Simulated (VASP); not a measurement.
Calculation: PBEsol GGA, VASP's PBE PAW potentials (set 64) (plane waves; VASP).

Input for VASP

### INCAR
```
# general
SYSTEM  = Li2O
PREC    = Accurate
ENCUT   = 620
LREAL   = .FALSE.
LASPH   = .TRUE.   # aspherical one-centre terms

# electronic loop
EDIFF   = 1E-6
NELM    = 100   # most electronic steps
ALGO    = Normal   # blocked Davidson

# smearing
ISMEAR  = 0   # Gaussian
SIGMA   = 0.05   # width (eV)

# functional
GGA     = PS   # PBEsol

# ions
IBRION  = 2   # conjugate gradients
NSW     = 40   # most ionic steps
ISIF    = 3   # ions, shape and volume
EDIFFG  = -0.02
PSTRESS = 200

# output
LWAVE   = .FALSE.
LCHARG  = .FALSE.
```

**KPOINTS**
```
Automatic
0
gamma
 9 9 9
0 0 0
```

### POSCAR
```
Li2O
1
    0.0000000000     2.2159309950     2.2159309950
    2.2159309950     0.0000000000     2.2159309950
    2.2159309950     2.2159309950     0.0000000000
Li O
2 1
Direct
  0.2500000000   0.2500000000   0.2500000000
  0.7500000000   0.7500000000   0.7500000000
  0.0000000000   0.0000000000   0.0000000000
```

POTCAR, in this order: Li_sv O (PBE.64 set). Program: vasp_std.

Energy and stress use the plane-wave basis of the starting cell.

Task: What does the run give for the energy per atom (σ→0), volume per atom?

Result: 
```yaml
energy per atom (σ→0): -4.845 eV/atom
volume_per_atom: 6.75 Å³/atom
```

OSZICAR:
```
...
   2 F= -.12007510E+02 E0= -.12007510E+02  d E =-.487699E-01
       N       E                     dE             d eps       ncg     rms          rms(c)
DAV:   1    -0.145384569144E+02    0.12319E-01   -0.39888E-02   720   0.201E+00    0.348E-01
DAV:   2    -0.145365923880E+02    0.18645E-02   -0.10844E-02   714   0.857E-01    0.102E-01
DAV:   3    -0.145365285524E+02    0.63836E-04   -0.19305E-04   846   0.159E-01    0.617E-02
DAV:   4    -0.145364973484E+02    0.31204E-04   -0.65481E-05  1068   0.764E-02    0.676E-03
DAV:   5    -0.145364974859E+02   -0.13746E-06   -0.98816E-06   768   0.362E-02
   3 F= -.12007849E+02 E0= -.12007849E+02  d E =-.491088E-01
```

The compound is Li2O in the antifluorite structure. This run relaxes it under an external pressure of 20 GPa. Symmetry was kept, so distortions that lower it aren't found.
